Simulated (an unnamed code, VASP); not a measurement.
# Cross-check of ZrS2 (twisted 1T-ZrS2 monolayer on bilayer, 21.79 deg) between VASP and the unnamed code, part 2 of 2

One calculation is typed for both programs; each brings its own data sets. How far apart do they land? The cell is taken from a series of runs on this material, whose earlier steps may have relaxed, scaled, displaced or heated it; both programs get it as it stands.

VASP 6.6.1 and the unnamed code.

So far: The starting structure; VASP: single point, PBE with D3(BJ).

## (3) the unnamed code: single point, PBE with D3(BJ)

Level of this step: the unnamed code beside VASP: Kohn-Sham DFT, plane waves, PBE with D3(BJ) (unnamed code).

The unnamed code runs on its default PAW (the set named soft_2) files.

The same cell, functional, mesh and smearing now go to the unnamed code, which takes its cutoff from its data sets.

input.yaml

```yaml
crystal:
  lattice:
    - [9.6834, 0.0, 0.0]
    - [-4.8417, 8.38607, 0.0]
    - [0.0, 0.0, 29.16]
  atoms:
    - { symbol: Zr, position: [9.0e-05, 0.00181, 0.29022] }
    - { symbol: S, position: [0.19365, 0.23978, 0.33998] }
    - { symbol: S, position: [0.23755, 0.04676, 0.24011] }
    - { symbol: Zr, position: [0.14218, 0.42934, 0.29064] }
    - { symbol: S, position: [0.333, 0.66638, 0.34026] }
    - { symbol: S, position: [0.38065, 0.47515, 0.24032] }
    - { symbol: Zr, position: [0.28458, 0.8571, 0.29031] }
    - { symbol: S, position: [0.47499, 0.09513, 0.34004] }
    - { symbol: S, position: [0.52335, 0.90401, 0.24083] }
    - { symbol: Zr, position: [0.42944, 0.2863, 0.29011] }
    - { symbol: S, position: [0.61891, 0.52369, 0.33984] }
    - { symbol: S, position: [0.66729, 0.3328, 0.23985] }
    - { symbol: Zr, position: [0.57131, 0.7123, 0.29036] }
    - { symbol: S, position: [0.76185, 0.95268, 0.3406] }
    - { symbol: S, position: [0.80835, 0.76383, 0.23968] }
    - { symbol: Zr, position: [0.71378, 0.14397, 0.29069] }
    - { symbol: S, position: [0.90477, 0.38106, 0.33969] }
    - { symbol: S, position: [0.95281, 0.1906, 0.24] }
    - { symbol: Zr, position: [0.85473, 0.56813, 0.28994] }
    - { symbol: S, position: [0.04921, 0.80929, 0.33975] }
    - { symbol: S, position: [0.0968, 0.61873, 0.24014] }
    - { symbol: Zr, position: [0.19174, 0.2376, 0.501] }
    - { symbol: S, position: [0.38105, 0.47574, 0.55059] }
    - { symbol: S, position: [0.42564, 0.2834, 0.45117] }
    - { symbol: Zr, position: [0.33051, 0.66242, 0.50063] }
    - { symbol: S, position: [0.52351, 0.90532, 0.55042] }
    - { symbol: S, position: [0.57308, 0.71425, 0.45044] }
    - { symbol: Zr, position: [0.47735, 0.09514, 0.50086] }
    - { symbol: S, position: [0.66553, 0.33242, 0.55113] }
    - { symbol: S, position: [0.71493, 0.1434, 0.45048] }
    - { symbol: Zr, position: [0.61848, 0.52145, 0.50094] }
    - { symbol: S, position: [0.81155, 0.7636, 0.55049] }
    - { symbol: S, position: [0.8569, 0.5714, 0.45047] }
    - { symbol: Zr, position: [0.76101, 0.95296, 0.5006] }
    - { symbol: S, position: [0.95142, 0.19065, 0.55089] }
    - { symbol: S, position: [0.00098, 0.00176, 0.45063] }
    - { symbol: Zr, position: [0.90595, 0.3806, 0.49992] }
    - { symbol: S, position: [0.09436, 0.61802, 0.5505] }
    - { symbol: S, position: [0.14193, 0.4281, 0.44998] }
    - { symbol: Zr, position: [0.04456, 0.80708, 0.50103] }
    - { symbol: S, position: [0.2378, 0.04798, 0.55052] }
    - { symbol: S, position: [0.28546, 0.85736, 0.45091] }
    - { symbol: Zr, position: [0.14149, 0.71351, 0.70995] }
    - { symbol: S, position: [0.3816, 0.9064, 0.76066] }
    - { symbol: S, position: [0.33249, 0.66529, 0.65999] }
    - { symbol: Zr, position: [0.00015, 0.00062, 0.71005] }
    - { symbol: S, position: [0.2372, 0.1904, 0.75994] }
    - { symbol: S, position: [0.19156, 0.95325, 0.65991] }
    - { symbol: Zr, position: [0.28623, 0.42961, 0.70975] }
    - { symbol: S, position: [0.52475, 0.6197, 0.76001] }
    - { symbol: S, position: [0.47743, 0.38102, 0.65953] }
    - { symbol: Zr, position: [0.57328, 0.8583, 0.70995] }
    - { symbol: S, position: [0.809, 0.04757, 0.75991] }
    - { symbol: S, position: [0.76437, 0.8114, 0.65995] }
    - { symbol: Zr, position: [0.42966, 0.14365, 0.70959] }
    - { symbol: S, position: [0.66532, 0.33169, 0.76013] }
    - { symbol: S, position: [0.61857, 0.09378, 0.65971] }
    - { symbol: Zr, position: [0.71446, 0.57051, 0.70989] }
    - { symbol: S, position: [0.9555, 0.76383, 0.75967] }
    - { symbol: S, position: [0.90534, 0.52486, 0.6595] }
    - { symbol: Zr, position: [0.85699, 0.28547, 0.71002] }
    - { symbol: S, position: [0.09686, 0.47747, 0.75967] }
    - { symbol: S, position: [0.0475, 0.2387, 0.65898] }
kpoints:
  mp_grid: { grid: [3, 3, 1] }
hamiltonian:
  xc: pbe
  dispersion: d3bj
scf:
  occupations: { method: gaussian, width: 0.05 }
output:
  forces: true
  populations: true
  dos:
    method: { smearing: { sigma: 0.1 } }
    de: 0.1
    projected:
      site_lists:
        S: [S]
        Zr: [Zr]
        layer_1: [0, 1, 2, 3, 4, 5, 6, 7, 8, 9, 10, 11, 12, 13, 14, 15, 16, 17, 18, 19, 20]
        layer_2: [21, 22, 23, 24, 25, 26, 27, 28, 29, 30, 31, 32, 33, 34, 35, 36, 37, 38, 39, 40, 41]
        layer_3: [42, 43, 44, 45, 46, 47, 48, 49, 50, 51, 52, 53, 54, 55, 56, 57, 58, 59, 60, 61, 62]
  eigenvalues: true
  write_density: true
  write_potential: true
  volumetric_format: npy
  elf: true
```

Launch:

```
$ dft run input.yaml --threads 4 --pin off --max-ram 8192MiB --backend cpu --events-out ev --progress --plain --runs-dir out
```

Numbers of over 12 decimals in the logs are rounded to 6 here.

The log of the run:

```text
Engine: dft, aarch64-unknown-linux-gnu
Pseudopotentials: kind: paw
Pseudopotential: Zr, paw, valence charge 12, recommended cutoff 420 eV (normal), Zr.paw
Pseudopotential: S, paw, valence charge 6, recommended cutoff 420 eV (normal), S.paw
Functional definition: PBE
  parameter kappa = 0.804
  parameter beta = 0.066725
  exchange = pbe_x(kappa = kappa, mu = beta*pi^2/3)
  correlation = pbe_c(beta = beta)
Crystal: 63 atoms, lattice volume = 2367.957 Å³
Basis set: ecut = 420 eV, 46333 PW (Γ), exchange–correlation on 144×144×400 points (8 copies of the dense FFT grid, shifted against one another)
Bands: 315, of which v1, the nominal top of the filled ones, is band 252 counted from 1 (251 counted from 0)
Symmetry: 1 space group operations
Space group: P1 (ITA 1), of the structure as read, at distance tolerance 1.3e-4 Å
k-points: 5 of 9 (time reversal used)
Non-local potential: Zr, projectors of the file, l = 0: 3, l = 1: 2, l = 2: 2, l = 3: 2
Non-local potential: S, projectors of the file, l = 0: 2, l = 1: 2, l = 2: 2
PAW form: soft (Blöchl's): semilocal exchange-correlation on the pseudo side does not see the compensation charge
PAW one-centre angular grid: Zr, 590 points (default); XC on 64 Gauss nodes
PAW one-centre angular grid: S, 110 points (default); XC on 64 Gauss nodes
Initial density: superposition of atomic densities (neutral atoms: chi_scale 0, normalization atom), corrected by the library's trained network
Initial wavefunctions: pseudopotential atomic-orbital guess
Functional: x = pbe(κ = 0.804, μ = 0.219515), c = pbe(β = 0.066725)
SCF iter   1: F=—  HF=-125864.051628 eV  |F-HF|=—  |Δ(HF+E_count)|=         —  Δρ=1.06e-3  dr2=7.03e-2  ethr=1.77e-3  ⟨swp⟩=6.2  Hψ=6296  notcnv=0  defer=27
preconditioner: auto → Resta (q_TF=auto, 2.108 Å⁻¹)  ε∞=4.8  [insulator: Δε(μ)=1.112 eV  Ē_g=7.189 eV  σ=0.050 eV  W_gap=1.00  n_scr=384 (ndim 8)  ℏωp=14.0 eV  f_vac=0.380  D(μ)=0.00/eV (n_scr^D=0)  ε∞_Penn≈4.8  vacuum switching on, ρ_ref=3.7e-3 e/Å³]
SCF iter   2: F=—  HF=-125864.054063 eV  |F-HF|=—  |Δ(HF+E_count)|=   2.44e-3  Δρ=5.94e-4  dr2=9.37e-3  ethr=1.39e-5  ⟨swp⟩=2.2  Hψ=2754  notcnv=0  defer=73
SCF iter   3: F=—  HF=-125864.057587 eV  |F-HF|=—  |Δ(HF+E_count)|=   3.52e-3  Δρ=2.77e-4  dr2=3.66e-3  ethr=1.86e-6  ⟨swp⟩=2.0  Hψ=2017  notcnv=0  defer=73
SCF iter   4: F=—  HF=-125864.060515 eV  |F-HF|=—  |Δ(HF+E_count)|=   2.93e-3  Δρ=6.96e-5  dr2=3.27e-4  ethr=7.26e-7  ⟨swp⟩=2.8  Hψ=1989  notcnv=0  defer=73
SCF iter   5: F=—  HF=-125864.060441 eV  |F-HF|=—  |Δ(HF+E_count)|=   7.37e-5  Δρ=3.56e-5  dr2=1.03e-4  ethr=6.49e-8  ⟨swp⟩=2.0  Hψ=2157  notcnv=0  defer=73
SCF iter   6: F=—  HF=-125864.060433 eV  |F-HF|=—  |Δ(HF+E_count)|=   8.72e-6  Δρ=1.87e-5  dr2=2.58e-5  ethr=2.04e-8  ⟨swp⟩=2.0  Hψ=1941  notcnv=0  defer=73
SCF iter   7: F=—  HF=-125864.060138 eV  |F-HF|=—  |Δ(HF+E_count)|=   2.95e-4  Δρ=6.38e-6  dr2=1.96e-6  ethr=5.13e-9  ⟨swp⟩=2.0  Hψ=1926  notcnv=0  defer=73
SCF iter   8: F=—  HF=-125864.060138 eV  |F-HF|=—  |Δ(HF+E_count)|=   3.18e-7  Δρ=2.64e-6  dr2=5.45e-7  ethr=3.89e-10  ⟨swp⟩=2.8  Hψ=2181  notcnv=0  defer=73
SCF iter   9: F=-125864.060138 eV  HF=-125864.060138 eV  |F-HF|=5.45e-8  |Δ(HF+E_count)|=   8.45e-8  Δρ=8.40e-7  dr2=2.55e-8  ethr=1.98e-11  ⟨swp⟩=16.4  Hψ=13391  notcnv=0
SCF 1 converged in 9 iterations: F = -125864.060138 eV  dr2 = 2.55e-8
  greatest PAW one-centre occupation: 0.995 electrons in one spin orbital (limit 2), on the Zr atom at site 21 (counted from 0), in its partial waves of l = 0
SCF converged after 9 iterations
Free energy (F): -125864.060138 eV
Harris-Foulkes:  -125864.060138 eV  (|F-HF|=5.45e-8)
Internal energy: -125864.060138 eV  (E = F + TS)
E sigma→0 (E₀):  -125864.060138 eV
Fermi energy:    2.223274 eV
--- Per-component energies (eV) ---
  E_band       = -6129.503601
  E_kinetic    = 11473.387393
  E_local      = -239294.184155  (includes V_loc(G=0)·N_el)
  E_nonlocal   = 2826.335545
  E_hartree    = 114219.925846
  E_xc         = -7491.378205
  E_vxc        = -7702.014471  (∫ρ·V_xc dr)
  E_paw        = -87230.108220  (= ΣΔE_a)
  E_vpaw       = -1872.890462  (= ΣTr[D̂ρ^β])
  E_aug_tail   = 0.000566  (compensation charges beyond the density's cutoff)
  E_ewald      = 79650.939889
  E_disp       = -18.978798  (pairwise vdW)
  E_smearing   = -0.000000  (= −TS)
  E_closure    = -0.000000  (closes the sum)
  Σ components = -125864.060138   (vs F -125864.060138, Δ=0.00e0)
--- Forces (eV/Å), atoms counted from 1 ---
  atom   1  Zr     0.00599822    -0.14104046     0.03979791
  atom   2  S     -0.10780641    -0.07275968     0.04988647
  atom   3  S     -0.00122277     0.07840262     0.08049477
  atom   4  Zr     0.20016501    -0.00076041    -0.10996885
  atom   5  S      0.01932568    -0.01722348     0.01260421
  atom   6  S     -0.02091509     0.04060154     0.04090957
  atom   7  Zr     0.07146312    -0.03813199    -0.03633077
[...]
k-point 2: bands = [... 248 lower, 1.2368, 1.2558, 1.3989, 1.5572, 2.7834, 2.8440, 2.8558, 2.9242, ... 59 higher]
  k-point 4: bands = [... 248 lower, 1.2368, 1.2567, 1.4030, 1.5584, 2.7805, 2.8433, 2.8609, 2.9244, ... 59 higher]
--- Löwdin populations: 63 sites ---
  site symbol       q [e]
     0     Zr     11.1873
     1      S      6.3360
     2      S      6.3356
     3     Zr     11.1978
     4      S      6.3404
     5      S      6.3314
     6     Zr     11.1997
     7      S      6.3341
     8      S      6.3396
     9     Zr     11.2006
    10      S      6.3244
    11      S      6.3238
    12     Zr     11.1945
    13      S      6.3462
    14      S      6.3424
    15     Zr     11.1940
    16      S      6.3217
    17      S      6.3363
    18     Zr     11.1885
    19      S      6.3435
    20      S      6.3330
    21     Zr     11.2051
    22      S      6.3281
    23      S      6.3253
[...]
55      S      6.3308
    56      S      6.3319
    57     Zr     11.1901
    58      S      6.3295
    59      S      6.3343
    60     Zr     11.1894
    61      S      6.3286
    62      S      6.3389
  spilling = 0.005628 (of n_electrons = 504.000000)
```

Run time: 4.8 min. Hardware: 4 threads of Arm Neoverse V2, shared host; peak memory 5.8 GiB.

The column dr2 measures how far the density is from self-consistency, as an energy; F and HF (Harris–Foulkes) agree once it is small.

## (4) Differences

Known differences besides the potentials themselves: the cutoff is 420 eV in the unnamed code and 400 eV in VASP (PREC = Accurate, projectors in real space). Total energies have different zeros and are not compared.

Compared:

```csv
quantity,unnamed code,VASP,difference
gap on the k mesh (eV),1.105,1.102,+0.003
```

Forces on 10 of the 63 atoms, those with the largest forces and the largest differences (eV/Å; atoms numbered as in POSCAR):

```csv
atom,"unnamed code x, y, z","VASP x, y, z"
Zr6,"0.106, -0.356, -0.089","0.106, -0.357, -0.091"
Zr7,"0.055, 0.448, -0.129","0.055, 0.450, -0.130"
Zr9,"0.064, 0.368, -0.181","0.065, 0.369, -0.181"
Zr14,"0.167, 0.258, -0.182","0.167, 0.260, -0.182"
S29,"-0.012, 0.011, 0.042","-0.012, 0.011, 0.031"
S31,"0.149, -0.116, 0.245","0.150, -0.116, 0.235"
S50,"0.057, -0.059, -0.316","0.058, -0.059, -0.307"
S56,"0.028, 0.076, -0.017","0.028, 0.076, -0.006"
S60,"-0.154, -0.124, 0.007","-0.154, -0.124, 0.018"
S63,"0.019, 0.017, 0.383","0.019, 0.018, 0.375"
```

The forces differ by 4.6 meV/Å r.m.s., which is 4.0 % of the r.m.s. force of 0.117 eV/Å (both taken over all components). A gap on the mesh is an upper bound, since the band edges may lie between its points. Where the cell holds vacuum, a pressure given here is an average over it and none of the material.

## (5) Outcome

- r.m.s. force difference (single point, PBE with D3(BJ)): 4.6 meV/Å

What this shows: The r.m.s. force difference is 4.6 meV/Å (single point, PBE with D3(BJ)), within the 12 meV/Å picked in this series as the mark of a large difference. How closely two codes agree says nothing of how well the functional describes the real material.

[Lines on the potential files, build, host, timing and source positions are cut from VASP's logs without a mark.]

[Logs are printed without paths, hosts, clocks, repeated set-up lines and the standing remarks that a program may print on its own settings, such as how far it seeks lower states.]

[Hosts, paths, dates, database ids (printed as entryN), source tags and the programs' standing remarks are cut or masked in the printed files.]

[VASP runs that did not converge can be left out without a line of their own.]
